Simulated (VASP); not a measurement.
All values below come from PBE GGA, VASP's PBE PAW potentials (set 64) (plane waves; VASP).

The input files of a VASP run:

**KPOINTS**
```
Automatic mesh
0
Gamma
14 14 2
0 0 0
```

INCAR:
```
SYSTEM = Pd, (111) planes slid
PREC = Normal
ENCUT = 400
EDIFF = 1E-5
NELM = 100
ALGO = Normal
LREAL = Auto
LASPH = .TRUE.
ISMEAR = 1
SIGMA = 0.1
GGA = PE
LMAXMIX = 4
LWAVE = .TRUE.
LCHARG = .FALSE.
NELMIN = 4
SYMPREC = 1E-4
IBRION = 2
ISIF = 2
NSW = 0
EDIFFG = -0.03
```

**POSCAR**
```
Pd, (111) planes slid
1
    2.7506450000     0.0000000000     0.0000000000
   -1.3753230000     2.3821290000     0.0000000000
    0.6876610000     0.3970210000    20.2130330000
Pd
9
Direct
 -0.0000330000  -0.0000170000   0.0001000000
  0.6295960000   0.3147980000   0.1112110000
  0.2592260000   0.6296130000   0.2223220000
 -0.1111440000  -0.0555720000   0.3334330000
  0.5184850000   0.2592430000   0.4445440000
  0.1481150000   0.5740570000   0.5556560000
 -0.2222560000  -0.1111280000   0.6667670000
  0.4073740000   0.2036870000   0.7778780000
  0.0370040000   0.5185020000   0.8889890000
```

POTCAR, in this order: Pd (PBE.64 set). Program: vasp_std.

Task: What will the output report for the number of irreducible k-points (NKPTS), largest plane-wave count, number of space-group operations, FFT grid (NGX, NGY, NGZ)?

Result: 
number of irreducible k-points (NKPTS): 114
largest plane-wave count: 2452
number of space-group operations: 4
FFT grid (NGX, NGY, NGZ): 14 × 14 × 100

The cell is a supercell, built from Pd (fcc).
